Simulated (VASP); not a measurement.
# ScP2Rh (R-3m) in VASP: single point with PBE

Aim: the single point of ScP2Rh with PBE.

All numbers are computed with VASP 6.6.1; they aren't measurements. Logs are shortened: lines on timing, memory, paths and dates and some standing lists are left out, and cuts for length are marked.

**1. The crystal as given**

Symmetry: R-3m, No. 166, trigonal system. The conventional cell has a = 3.688 Å, b = 3.688 Å, c = 18.065 Å, α = 90.00°, β = 90.00°, γ = 120.00°. Sc (site symmetry -3m) is surrounded by 6 P at 2.61 Å. Rh (site symmetry -3m) is surrounded by 6 P at 2.61 Å. P (site symmetry 3m) has 3 Sc at 2.61 Å and 3 Rh at 2.61 Å as nearest neighbours.

The cell was built by a generator and needn't be a form met in nature.

**2. Single point, PBE**

File INCAR:

```
ALGO = Normal
EDIFF = 1E-6
ENCUT = 520
GGA = PE
ISIF = 2
ISMEAR = 0
LASPH = T
LCHARG = F
LREAL = F
LWAVE = F
NBANDS = 26
NELM = 60
PREC = Accurate
SIGMA = 0.1
```

File KPOINTS:

```
k-points
0
Gamma
  6 6 6
```

File POSCAR:

```
ScP2Rh
1.0
    1.8437810000      1.0645070000      6.0217630000
   -1.8437810000      1.0645070000      6.0217630000
    0.0000000000     -2.1290150000      6.0217630000
Sc Rh P
1 1 2
Direct
    1.0000000000      0.0000000000      0.0000000000
    0.5000000000      0.5000000000      0.5000000000
    0.2500000000      0.2500000000      0.2500000000
    0.7500000000      0.7500000000      0.7500000000
```

Potentials or basis: VASP PAW PBE potentials, release 64 (Sc_sv, Rh_pv, P).

Started as:

```sh
cat potpaw_PBE.64/Sc_sv/POTCAR potpaw_PBE.64/Rh_pv/POTCAR potpaw_PBE.64/P/POTCAR > POTCAR
mpirun -np 1 vasp_std > vasp.out
```

OUTCAR:

```text
EDIFF = 1E-6
   ENCUT = 520
   GGA = PE
   ISIF = 2
   ISMEAR = 0
   LASPH = T
   LREAL = F
   NELM = 60
   PREC = Accurate

 ion  position               nearest neighbor table
   1  0.000  0.000  0.000-   4 2.61   3 2.61   4 2.61   4 2.61   3 2.61   3 2.61
   2  0.500  0.500  0.500-   3 2.61   4 2.61   3 2.61   3 2.61   4 2.61   4 2.61
   3  0.250  0.250  0.250-   1 2.61   2 2.61   1 2.61   1 2.61   2 2.61   2 2.61
   4  0.750  0.750  0.750-   2 2.61   1 2.61   2 2.61   2 2.61   1 2.61   1 2.61

  LATTYP: Found a trigonal (rhomboedric) cell.
 ALAT       =     6.3870441643
 COS(alpha) =     0.8333333033

  Lattice vectors:

 A1 = (   1.8437810000,   1.0645070000,   6.0217630000)
 A2 = (  -1.8437810000,   1.0645070000,   6.0217630000)
 A3 = (   0.0000000000,  -2.1290150000,   6.0217630000)

Analysis of symmetry for initial positions (statically):
=====================================================================
 Subroutine PRICEL returns:
 Original cell was already a primitive cell.

 Routine SETGRP: Setting up the symmetry group for a
 trigonal (rhombohedral) supercell.

 Subroutine GETGRP returns: Found 12 space group operations
 (whereof 12 operations were pure point group operations)
 out of a pool of 12 trial point group operations.

The static configuration has the point symmetry D_3d.

Analysis of symmetry for dynamics (positions and initial velocities):
=====================================================================
 Subroutine PRICEL returns:
 Original cell was already a primitive cell.

 Routine SETGRP: Setting up the symmetry group for a
 trigonal (rhombohedral) supercell.

 Subroutine GETGRP returns: Found 12 space group operations
 (whereof 12 operations were pure point group operations)
 out of a pool of 12 trial point group operations.

The dynamic configuration has the point symmetry D_3d.

 Subroutine INISYM returns: Found 12 space group operations
 (whereof 12 operations are pure point group operations),
 and found     1 'primitive' translations

----------------------------------------------------------------------------------------

                                     Primitive cell

  volume of cell :      70.9142

  direct lattice vectors                    reciprocal lattice vectors
     1.843781000  1.064507000  6.021763000     0.271181881  0.156566950  0.055354783
    -1.843781000  1.064507000  6.021763000    -0.271181881  0.156566950  0.055354783
     0.000000000 -2.129015000  6.021763000     0.000000000 -0.313133900  0.055354757

  length of vectors
     6.387044164  6.387044164  6.387044269     0.317988954  0.317988954  0.317988976

  position of ions in fractional coordinates (direct lattice)
     0.000000000  0.000000000  0.000000000
     0.500000000  0.500000000  0.500000000
     0.250000000  0.250000000  0.250000000
     0.750000000  0.750000000  0.750000000

  ion indices of the primitive-cell ions
   primitive index   ion index
                 1           1
                 2           2
                 3           3
                 4           4

----------------------------------------------------------------------------------------

 KPOINTS: k-points

Automatic generation of k-mesh.
 Grid dimensions read from file:
 generate k-points for:    6    6    6

 Generating k-lattice:

  Cartesian coordinates                     Fractional coordinates (reciprocal lattice)
     0.045196980  0.026094492  0.009225797     0.166666667  0.000000000 -0.000000000
    -0.045196980  0.026094492  0.009225797     0.000000000  0.166666667 -0.000000000
     0.000000000 -0.052188983  0.009225793    -0.000000000 -0.000000000  0.166666667

  Length of vectors
     0.052998159  0.052998159  0.052998163

  Shift w.r.t. Gamma in fractional coordinates (k-lattice)
     0.000000000  0.000000000  0.000000000

 Subroutine IBZKPT returns following result:
 ===========================================

 Found     32 irreducible k-points:

 Following reciprocal coordinates:
            Coordinates               Weight
  0.000000  0.000000  0.000000      1.000000
  0.166667 -0.000000 -0.000000      6.000000
  0.333333 -0.000000 -0.000000      6.000000
  0.500000  0.000000 -0.000000      3.000000
  0.166667  0.166667 -0.000000      6.000000
  0.333333  0.166667 -0.000000     12.000000
[... 16 lines left out ...]
  0.500000  0.500000  0.166667      6.000000
 -0.333333  0.500000  0.166667     12.000000
 [... further k-points ...]
   k-points           NKPTS =     32   k-points in BZ     NKDIM =     32   number of bands    NBANDS=     26
   number of dos      NEDOS =    301   number of ions     NIONS =      4
   total plane-waves  NPLWV = 110592
   dimension x,y,z NGX =    48 NGY =   48 NGZ =   48
   dimension x,y,z NGXF=    96 NGYF=   96 NGZF=   96
   ions per type =               1   1   2
   NGX,Y,Z   is equivalent  to a cutoff of  12.49, 12.49, 12.49 a.u.
   NGXF,Y,Z  is equivalent  to a cutoff of  24.99, 24.99, 24.99 a.u.
 SYSTEM =  unknown system
   PREC   = accura    normal or accurate (medium, high low for compatibility)
   ISTART =      0    job   : 0-new  1-cont  2-samecut
   ICHARG =      2    charge: 1-file 2-atom 10-const
   ISPIN  =      1    spin polarized calculation?
   LNONCOLLINEAR =      F non collinear calculations
   LSORBIT =      F    spin-orbit coupling
   LASPH  =      T    aspherical Exc in radial PAW
   ENCUT  =  520.0 eV  38.22 Ry    6.18 a.u.  11.88 11.88 11.88*2*pi/ulx,y,z
   NELM   =     60;   NELMIN=  2; NELMDL= -5     # of ELM steps
   EDIFF  = 0.1E-05   stopping-criterion for ELM
   LREAL  =      F    real-space projection
   EDIFFG = 0.1E-04   stopping-criterion for IOM
   NSW    =      0    number of steps for IOM
   IBRION =     -1    ionic relax: 0-MD 1-quasi-New 2-CG
   NFREE  =      0    steps in history (QN), initial steepest desc. (CG)
   ISIF   =      2    stress and relaxation
   ISYM   =      2    0-nonsym 1-usesym 2-fastsym
   POTIM  = 0.5000    time-step for ionic-motion
   TEBEG  =    0.0;   TEEND  =   0.0 temperature during run
   PSTRESS=    0.0 pullay stress
   NELECT =      36.0000    total number of electrons
   NUPDOWN=      -1.0000    fix difference up-down
   EMIN   =  10.00;   EMAX   =-10.00  energy-range for DOS
   EFERMI =   0.00;   METHOD = LEGACY
   ISMEAR =     0;   SIGMA  =   0.10  broadening in eV -4-tet -1-fermi 0-gaus
   EFERMI_NEDOS =   21; number of points for ismear=-14 and -15
   IALGO  =     38    algorithm
   IMIX   =      4    mixing-type and parameters
     AMIX     =   0.40;   BMIX     =  1.00
     AMIX_MAG =   1.60;   BMIX_MAG =  1.00
  volume/ion in A,a.u.               =      17.73       119.64
  Fermi-wavevector in a.u.,A,eV,Ry     =   1.305964  2.467915 23.205324  1.705543
  Thomas-Fermi vector in A             =   2.436798
   LORBIT       =      0    0 simple, 1 ext, 2 COOP (PROOUT), +10 PAW based schemes
   GGA     = PE    functional components
   LHFCALC =     F    Hartree Fock is set to
   AEXX    =    0.0000 exact exchange contribution
   IVDW    =     0    specifies the selected vdW correction
   LEPSILON=     F    determine dielectric tensor
   LRPA    =     F    only Hartree local field effects (RPA)
 non-spin polarized calculation
 Gauss-broadening in eV      SIGMA  =   0.10
  energy-cutoff  :      520.00
  volume of cell :       70.91
 maximum number of plane-waves:      1942
   NGX = 23   NGY = 23   NGZ = 23

 number of electron      35.9999998 magnetization

 Free energy of the ion-electron system (eV)
  ---------------------------------------------------
  ext. energy  EPLUGINS =         0.00000000
  ---------------------------------------------------
  free energy    TOTEN  =       -26.95097744 eV

  energy without entropy =      -26.94238812  energy(sigma->0) =      -26.94668278

 E-fermi :   7.0270     XC(G=0): -11.0677

 val. band max:        7.0108756776   @ k =   0.5000   0.5000   0.3333
 cond. band min:       7.0543273500   @ k =  -0.1667   0.1667   0.0000
 fundamental gap:      0.0434516724
 Fermi energy:         7.0269904550

 k-point     1 :       0.0000    0.0000    0.0000
  band No.  band energies     occupation
      1     -42.5635      2.00000
      2     -39.4131      2.00000
      3     -39.1896      2.00000
      4     -39.1895      2.00000
      5     -21.3011      2.00000
      6     -21.1578      2.00000
[... 18 lines left out ...]
     25      12.3676      0.00000
     26      12.3687      0.00000

 k-point     2 :       0.1667   -0.0000   -0.0000
  band No.  band energies     occupation
      1     -42.5611      2.00000
      2     -39.4126      2.00000
      3     -39.1936      2.00000
      4     -39.1906      2.00000
      5     -21.2952      2.00000
      6     -21.1881      2.00000
[... 18 lines left out ...]
     25      11.4902      0.00000
     26      12.4216      0.00000

 k-point     3 :       0.3333   -0.0000   -0.0000
  band No.  band energies     occupation
      1     -42.5562      2.00000
      2     -39.4115      2.00000
      3     -39.2016      2.00000
      4     -39.1927      2.00000
      5     -21.2835      2.00000
      6     -21.2477      2.00000
[... 18 lines left out ...]
     25      10.9303      0.00000
     26      13.0406      0.00000

 k-point     4 :       0.5000    0.0000   -0.0000
  band No.  band energies     occupation
      1     -42.5538      2.00000
      2     -39.4110      2.00000
      3     -39.2057      2.00000
      4     -39.1937      2.00000
      5     -21.2810      2.00000
      6     -21.2739      2.00000
[... 18 lines left out ...]
     25      11.3398      0.00000
     26      12.2874      0.00000
[... 496 lines left out ...]
      1     -42.5538      2.00000
      2     -39.4110      2.00000
      3     -39.2036      2.00000
      4     -39.1957      2.00000
      5     -21.2777      2.00000
      6     -21.2617      2.00000
[... 18 lines left out ...]
     25      12.2962      0.00000
     26      12.6088      0.00000

 k-point    23 :       0.5000    0.5000    0.1667
  band No.  band energies     occupation
      1     -42.5562      2.00000
      2     -39.4115      2.00000
      3     -39.2016      2.00000
      4     -39.1927      2.00000
      5     -21.2836      2.00000
      6     -21.2476      2.00000
[... 18 lines left out ...]
     25      11.4136      0.00000
     26      12.1266      0.00000

 k-point    24 :      -0.3333    0.5000    0.1667
  band No.  band energies     occupation
      1     -42.5538      2.00000
      2     -39.4110      2.00000
      3     -39.2036      2.00000
      4     -39.1957      2.00000
      5     -21.2777      2.00000
      6     -21.2616      2.00000
[... 18 lines left out ...]
     25      11.1044      0.00000
     26      12.1423      0.00000

 [... further k-points ...]

------------------------ aborting loop because EDIFF is reached ----------------------------------------

  FORCE on cell =-STRESS in cart. coord.  units (eV):
  Direction    XX          YY          ZZ          XY          YZ          ZX
  --------------------------------------------------------------------------------------
  -------------------------------------------------------------------------------------
  Total       -1.9924898     -1.9924893     -7.2783717      0.0000000      0.0000004     -0.0000000
  in kB      -45.0167139    -45.0167034   -164.4416812      0.0000000      0.0000091     -0.0000000
  external PRESSURE =     -84.8250328 kB  Pullay stress =       0.0000000 kB

 VOLUME and BASIS-vectors are now :
 -----------------------------------------------------------------------------
  energy-cutoff  :      520.00
  volume of cell :       70.91
      direct lattice vectors                 reciprocal lattice vectors
     1.843781000  1.064507000  6.021763000     0.271181881  0.156566950  0.055354783
    -1.843781000  1.064507000  6.021763000    -0.271181881  0.156566950  0.055354783
     0.000000000 -2.129015000  6.021763000     0.000000000 -0.313133900  0.055354757

 POSITION                                       TOTAL-FORCE (eV/Angst)
 -----------------------------------------------------------------------------------
      0.00000      0.00000      0.00000         0.000000     -0.000000      0.000000
      0.00000     -0.00000      9.03264         0.000000     -0.000000      0.000000
      0.00000     -0.00000      4.51632         0.000000      0.000000     -2.181192
      0.00000     -0.00000     13.54897         0.000000     -0.000000      2.181192
 -----------------------------------------------------------------------------------
    total drift:                                0.000000      0.000000     -0.000000

  FREE ENERGIE OF THE ION-ELECTRON SYSTEM (eV)
  ---------------------------------------------------
  free  energy   TOTEN  =       -26.9509774407 eV

  energy  without entropy=      -26.9423881234  energy(sigma->0) =      -26.94668278
```

Wall time 2 min (1 thread of Intel Xeon Platinum 8488C (Sapphire Rapids), shared host); peak memory 0.36 GiB.

Results:

```yaml
Free_energy: -26.9510 eV
Pressure: -8.5 GPa
Largest_force: 2.181 eV/Å
Band_gap_on_the_k_mesh: none (metal or under the smearing width)
```

Forces in eV/Å, atoms in the order of the input:
```
Sc   0.000  0.000  0.000
Rh   0.000  0.000  0.000
P    0.000  0.000 -2.181
P    0.000  0.000  2.181
```

Levels at points of the mesh, in eV from the Fermi level:
```csv
k point,band 15,band 16,band 17,band 18,band 19,band 20,band 21,band 22
"(0.00, 0.00, 0.00)",-1.87,-0.63,-0.63,0.36,0.36,0.37,1.70,1.70
"(0.50, 0.00, 0.00)",-2.20,-1.93,-1.27,-0.79,0.98,1.24,1.31,2.71
"(0.50, 0.50, 0.00)",-1.49,-1.48,-1.29,-1.01,-0.03,0.87,1.69,2.79
"(0.50, 0.50, 0.50)",-2.01,-1.80,-1.80,-0.86,1.44,1.44,1.91,2.17
```

Caveat: forces of over 1 eV/Å show positions far from the minimum, so gaps and moduli don't describe the material at rest.
